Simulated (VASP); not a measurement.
# LiAlH4 (P4/mmm) in VASP: notebook

LiAlH4 is run at these levels: PBE; tasks: single point, relaxation of cell and atoms.

Everything below comes from runs of VASP 6.6.1. Logs are shortened: lines on timing, memory, paths and dates and some standing lists are left out, and cuts for length are marked.

## (1) The cell of the first run

Symmetry: P4/mmm, No. 123, tetragonal system. Conventional cell: a = 3.322 Å, b = 3.322 Å, c = 5.775 Å, α = 90.00°, β = 90.00°, γ = 90.00°. Li (site symmetry 4/mmm) has 16 H at 2.61 to 3.33 Å and 4 Li at 3.32 Å within 3.4 Å. Al (site symmetry 4/mmm) has 6 H at 1.66 to 1.75 Å within 2.2 Å. Within 2.3 Å of H (site symmetry 4mm) lie 1 Al at 1.75 Å and 1 H at 2.28 Å. H (site symmetry mmm) has 2 Al at 1.66 Å within 2.2 Å.

## (2) Single point, PBE

Input file INCAR:

```
  PREC = Accurate
  ENCUT = 520
  EDIFF = 1E-6
  ISMEAR = 0
  SIGMA = 0.02
  LREAL = F
  LASPH = T
  NELM = 100
  ALGO = Normal
  ISIF = 2
  LWAVE = F
  LCHARG = T
  GGA = PE
  LELF = T
  LVHAR = T
  NBANDS = 14
```

Input file KPOINTS:

```
regular mesh
0
Gamma
  8 8 6
```

Input file POSCAR:

```
LiAlH4
1.0
    3.3222990956      0.0000000000      0.0000000000
    0.0000000000      3.3222990956      0.0000000000
    0.0000000000      0.0000000000      5.7748313932
Li Al H
1 1 4
Direct
    0.5000000000      0.5000000000      0.5000000000
    0.0000000000      0.0000000000      0.0000000000
    0.0000000000      0.0000000000      0.6971753283
    0.5000000000      0.0000000000      0.0000000000
    0.0000000000      0.5000000000      0.0000000000
    0.0000000000      0.0000000000      0.3028246717
```

Potentials or basis: VASP PAW PBE potentials, release 64 (Li_sv, Al, H).

The run is started by

```
$ cat potpaw_PBE.64/Li_sv/POTCAR potpaw_PBE.64/Al/POTCAR potpaw_PBE.64/H/POTCAR > POTCAR
$ mpirun -np 1 vasp_std > vasp.out
```

OUTCAR:

```text
PREC = Accurate
   ENCUT = 520
   EDIFF = 1E-6
   ISMEAR = 0
   LREAL = F
   LASPH = T
   NELM = 100
   ISIF = 2
   GGA = PE

 ion  position               nearest neighbor table
   1  0.500  0.500  0.500-
   2  0.000  0.000  0.000-   4 1.66   5 1.66   5 1.66   4 1.66   3 1.75   6 1.75
   3  0.000  0.000  0.697-   2 1.75
   4  0.500  0.000  0.000-   2 1.66   2 1.66
   5  0.000  0.500  0.000-   2 1.66   2 1.66
   6  0.000  0.000  0.303-   2 1.75

  LATTYP: Found a simple tetragonal cell.
 ALAT       =     3.3222990956
 C/A-ratio  =     1.7382033426

  Lattice vectors:

 A1 = (   3.3222990956,   0.0000000000,   0.0000000000)
 A2 = (   0.0000000000,   3.3222990956,   0.0000000000)
 A3 = (   0.0000000000,   0.0000000000,   5.7748313932)

Analysis of symmetry for initial positions (statically):
=====================================================================
 Subroutine PRICEL returns:
 Original cell was already a primitive cell.

 Routine SETGRP: Setting up the symmetry group for a
 simple tetragonal supercell.

 Subroutine GETGRP returns: Found 16 space group operations
 (whereof 16 operations were pure point group operations)
 out of a pool of 16 trial point group operations.

The static configuration has the point symmetry D_4h.

Analysis of symmetry for dynamics (positions and initial velocities):
=====================================================================
 Subroutine PRICEL returns:
 Original cell was already a primitive cell.

 Routine SETGRP: Setting up the symmetry group for a
 simple tetragonal supercell.

 Subroutine GETGRP returns: Found 16 space group operations
 (whereof 16 operations were pure point group operations)
 out of a pool of 16 trial point group operations.

The dynamic configuration has the point symmetry D_4h.

 Subroutine INISYM returns: Found 16 space group operations
 (whereof 16 operations are pure point group operations),
 and found     1 'primitive' translations

----------------------------------------------------------------------------------------

                                     Primitive cell

  volume of cell :      63.7407

  direct lattice vectors                    reciprocal lattice vectors
     3.322299096  0.000000000  0.000000000     0.300996380  0.000000000  0.000000000
     0.000000000  3.322299096  0.000000000     0.000000000  0.300996380  0.000000000
     0.000000000  0.000000000  5.774831393     0.000000000  0.000000000  0.173165229

  length of vectors
     3.322299096  3.322299096  5.774831393     0.300996380  0.300996380  0.173165229

  position of ions in fractional coordinates (direct lattice)
     0.500000000  0.500000000  0.500000000
     0.000000000  0.000000000  0.000000000
     0.000000000  0.000000000  0.697175328
     0.500000000  0.000000000  0.000000000
     0.000000000  0.500000000  0.000000000
     0.000000000  0.000000000  0.302824672

  ion indices of the primitive-cell ions
   primitive index   ion index
                 1           1
                 2           2
                 3           3
                 4           4
                 5           5
                 6           6

----------------------------------------------------------------------------------------

 KPOINTS: regular mesh

Automatic generation of k-mesh.
 Grid dimensions read from file:
 generate k-points for:    8    8    6

 Generating k-lattice:

  Cartesian coordinates                     Fractional coordinates (reciprocal lattice)
     0.037624547  0.000000000  0.000000000     0.125000000  0.000000000  0.000000000
     0.000000000  0.037624547  0.000000000     0.000000000  0.125000000  0.000000000
     0.000000000  0.000000000  0.028860871     0.000000000  0.000000000  0.166666667

  Length of vectors
     0.037624547  0.037624547  0.028860871

  Shift w.r.t. Gamma in fractional coordinates (k-lattice)
     0.000000000  0.000000000  0.000000000

 Subroutine IBZKPT returns following result:
 ===========================================

 Found     60 irreducible k-points:

 Following reciprocal coordinates:
            Coordinates               Weight
  0.000000  0.000000  0.000000      1.000000
  0.125000  0.000000  0.000000      4.000000
  0.250000  0.000000  0.000000      4.000000
  0.375000  0.000000  0.000000      4.000000
  0.500000  0.000000  0.000000      2.000000
  0.125000  0.125000  0.000000      4.000000
[... 16 lines left out ...]
  0.375000  0.125000  0.166667     16.000000
  0.500000  0.125000  0.166667      8.000000
 [... further k-points ...]
   k-points           NKPTS =     60   k-points in BZ     NKDIM =     60   number of bands    NBANDS=     14
   number of dos      NEDOS =    301   number of ions     NIONS =      6
   total plane-waves  NPLWV =  37632
   dimension x,y,z NGX =    28 NGY =   28 NGZ =   48
   dimension x,y,z NGXF=    56 NGYF=   56 NGZF=   96
   ions per type =               1   1   4
   NGX,Y,Z   is equivalent  to a cutoff of  14.01, 14.01, 13.82 a.u.
   NGXF,Y,Z  is equivalent  to a cutoff of  28.02, 28.02, 27.64 a.u.
 SYSTEM =  unknown system
   PREC   = accura    normal or accurate (medium, high low for compatibility)
   ISTART =      0    job   : 0-new  1-cont  2-samecut
   ICHARG =      2    charge: 1-file 2-atom 10-const
   ISPIN  =      1    spin polarized calculation?
   LNONCOLLINEAR =      F non collinear calculations
   LSORBIT =      F    spin-orbit coupling
   LASPH  =      T    aspherical Exc in radial PAW
   ENCUT  =  520.0 eV  38.22 Ry    6.18 a.u.   6.18  6.18 10.74*2*pi/ulx,y,z
   NELM   =    100;   NELMIN=  2; NELMDL= -5     # of ELM steps
   EDIFF  = 0.1E-05   stopping-criterion for ELM
   LREAL  =      F    real-space projection
   EDIFFG = 0.1E-04   stopping-criterion for IOM
   NSW    =      0    number of steps for IOM
   IBRION =     -1    ionic relax: 0-MD 1-quasi-New 2-CG
   NFREE  =      0    steps in history (QN), initial steepest desc. (CG)
   ISIF   =      2    stress and relaxation
   ISYM   =      2    0-nonsym 1-usesym 2-fastsym
   POTIM  = 0.5000    time-step for ionic-motion
   TEBEG  =    0.0;   TEEND  =   0.0 temperature during run
   PSTRESS=    0.0 pullay stress
   NELECT =      10.0000    total number of electrons
   NUPDOWN=      -1.0000    fix difference up-down
   EMIN   =  10.00;   EMAX   =-10.00  energy-range for DOS
   EFERMI =   0.00;   METHOD = LEGACY
   ISMEAR =     0;   SIGMA  =   0.02  broadening in eV -4-tet -1-fermi 0-gaus
   EFERMI_NEDOS =   21; number of points for ismear=-14 and -15
   IALGO  =     38    algorithm
   IMIX   =      4    mixing-type and parameters
     AMIX     =   0.40;   BMIX     =  1.00
     AMIX_MAG =   1.60;   BMIX_MAG =  1.00
  volume/ion in A,a.u.               =      10.62        71.69
  Fermi-wavevector in a.u.,A,eV,Ry     =   0.882950  1.668533 10.607102  0.779600
  Thomas-Fermi vector in A             =   2.003650
   LORBIT       =      0    0 simple, 1 ext, 2 COOP (PROOUT), +10 PAW based schemes
   GGA     = PE    functional components
   LHFCALC =     F    Hartree Fock is set to
   AEXX    =    0.0000 exact exchange contribution
   IVDW    =     0    specifies the selected vdW correction
   LEPSILON=     F    determine dielectric tensor
   LRPA    =     F    only Hartree local field effects (RPA)
 non-spin polarized calculation
 Gauss-broadening in eV      SIGMA  =   0.02
  energy-cutoff  :      520.00
  volume of cell :       63.74
 maximum number of plane-waves:      1744
 NGX is ok and might be reduce to    28
   NGX = 13   NGY = 13   NGZ = 21

 number of electron      10.0000000 magnetization

 number of electron       9.9999987 magnetization

 Free energy of the ion-electron system (eV)
  ---------------------------------------------------
  ext. energy  EPLUGINS =         0.00000000
  ---------------------------------------------------
  free energy    TOTEN  =       -19.16470725 eV

  energy without entropy =      -19.16470725  energy(sigma->0) =      -19.16470725

 E-fermi :   1.1058     XC(G=0):  -7.6650

 val. band max:        0.9811490963   @ k =   0.5000   0.0000   0.5000
 cond. band min:       2.8284508362   @ k =   0.5000   0.0000   0.5000
 fundamental gap:      1.8473017398
 Fermi energy:         1.1057678419

 k-point     1 :       0.0000    0.0000    0.0000
  band No.  band energies     occupation
      1     -46.6311      2.00000
      2      -7.9623      2.00000
      3      -2.6402      2.00000
      4      -2.0411      2.00000
      5       0.1647      2.00000
      6       6.4167      0.00000
      7       6.6080      0.00000
      8       6.6080      0.00000
      9       8.6167      0.00000
     10      10.5582      0.00000
     11      10.7429      0.00000
     12      10.7429      0.00000
     13      11.9444      0.00000
     14      12.8663      0.00000

 k-point     2 :       0.1250    0.0000    0.0000
  band No.  band energies     occupation
      1     -46.6308      2.00000
      2      -7.7809      2.00000
      3      -2.5034      2.00000
      4      -1.9622      2.00000
      5      -0.3158      2.00000
      6       5.3561      0.00000
      7       6.7775      0.00000
      8       7.8581      0.00000
      9       8.0600      0.00000
     10       9.3404      0.00000
     11      10.7136      0.00000
     12      10.9035      0.00000
     13      12.1672      0.00000
     14      12.2441      0.00000
[... 343 lines left out ...]
      1     -46.6292      2.00000
      2      -6.2206      2.00000
      3      -3.1568      2.00000
      4      -2.1965      2.00000
      5      -0.3870      2.00000
      6       4.0050      0.00000
      7       4.8155      0.00000
      8       6.2179      0.00000
      9       8.4482      0.00000
     10       9.2562      0.00000
     11      10.2357      0.00000
     12      11.0228      0.00000
     13      11.7936      0.00000
     14      12.3514      0.00000

 k-point    24 :       0.5000    0.1250    0.1667
  band No.  band energies     occupation
      1     -46.6289      2.00000
      2      -5.5767      2.00000
      3      -3.9935      2.00000
      4      -2.0027      2.00000
      5      -0.2251      2.00000
      6       3.6195      0.00000
      7       5.2167      0.00000
      8       5.3556      0.00000
      9       8.7946      0.00000
     10       8.9235      0.00000
     11      10.1238      0.00000
     12      11.5990      0.00000
     13      11.9659      0.00000
     14      12.7563      0.00000

 [... further k-points ...]

------------------------ aborting loop because EDIFF is reached ----------------------------------------

  FORCE on cell =-STRESS in cart. coord.  units (eV):
  Direction    XX          YY          ZZ          XY          YZ          ZX
  --------------------------------------------------------------------------------------
  -------------------------------------------------------------------------------------
  Total       -0.0563836     -0.0563836     -0.0454896      0.0000000     -0.0000000      0.0000000
  in kB       -1.4172501     -1.4172501     -1.1434191      0.0000000     -0.0000000      0.0000000
  external PRESSURE =      -1.3259731 kB  Pullay stress =       0.0000000 kB

 VOLUME and BASIS-vectors are now :
 -----------------------------------------------------------------------------
  energy-cutoff  :      520.00
  volume of cell :       63.74
      direct lattice vectors                 reciprocal lattice vectors
     3.322299096  0.000000000  0.000000000     0.300996380  0.000000000  0.000000000
     0.000000000  3.322299096  0.000000000     0.000000000  0.300996380  0.000000000
     0.000000000  0.000000000  5.774831393     0.000000000  0.000000000  0.173165229

 POSITION                                       TOTAL-FORCE (eV/Angst)
 -----------------------------------------------------------------------------------
      1.66115      1.66115      2.88742         0.000000     -0.000000      0.000000
      0.00000      0.00000      0.00000         0.000000     -0.000000      0.000000
      0.00000      0.00000      4.02607         0.000000     -0.000000     -0.006558
      1.66115      0.00000      0.00000         0.000000     -0.000000      0.000000
      0.00000      1.66115      0.00000         0.000000     -0.000000      0.000000
      0.00000      0.00000      1.74876        -0.000000      0.000000      0.006558
 -----------------------------------------------------------------------------------
    total drift:                                0.000000      0.000000      0.000000

  FREE ENERGIE OF THE ION-ELECTRON SYSTEM (eV)
  ---------------------------------------------------
  free  energy   TOTEN  =       -19.1647072472 eV

  energy  without entropy=      -19.1647072472  energy(sigma->0) =      -19.16470725
```

It took 26 s on 1 thread of AMD EPYC 9R45 (Zen 5), shared host; peak memory 0.17 GiB.

Results:

| Quantity | Value |
| --- | --- |
| Free energy | -19.1647 eV |
| Largest force | 0.007 eV/Å |
| Band gap on the k mesh | 1.85 eV |

Forces in eV/Å, atoms in the order of the input:
```
Li   0.000  0.000  0.000
Al   0.000  0.000  0.000
H    0.000  0.000 -0.007
H    0.000  0.000  0.000
H    0.000  0.000  0.000
H    0.000  0.000  0.007
```

Caveat: the cutoff is under 1.25 times the usual one of these potentials, so pressure, stress and relaxed cells hold a basis-set (Pulay) error. A k mesh can miss the band edges.

(Part 1 of 3 ends here.)
